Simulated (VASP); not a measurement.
Here is the system:

```xyz
8
Lattice="4.0417 0.0000 0.0000 -2.0209 3.5002 0.0000 0.0000 0.0000 17.4284" Properties=species:S:1:pos:R:3 pbc="T T T"
In    -0.0454     2.3455     5.7634
In     2.0506     1.1356    11.6672
In     2.0272     1.1669    14.4651
In    -0.0252     2.3185     2.9776
Se    -0.0020     2.3493    10.3990
Se     2.0532     1.1662     7.0197
Se     2.0016     1.1969     1.6919
Se     0.0234     2.3221    15.7298
```

Level of theory: PBE GGA, VASP's PBE PAW potentials (set 64) (plane waves; VASP). Run with 300 eV cut-off, 5×5×1 Γ-centred mesh, Fermi-Dirac smearing of 0.010 eV, potentials In_d Se.

At this cut-off the stress carries a Pulay error, which pulls relaxed volumes low.

Task: Predict the energy per atom (σ→0), pressure, largest force.

Result: 
```yaml
energy per atom (σ→0): -3538 meV/atom
pressure: 1.44 GPa
largest_force: 0.482 eV/Å
```

The absolute energy has meaning only against runs of the same code, potentials and settings.

The structure comes from a computed database's InSe entry, a phase known from measurement. The cell was not relaxed at this level, atoms are displaced from their ideal sites.
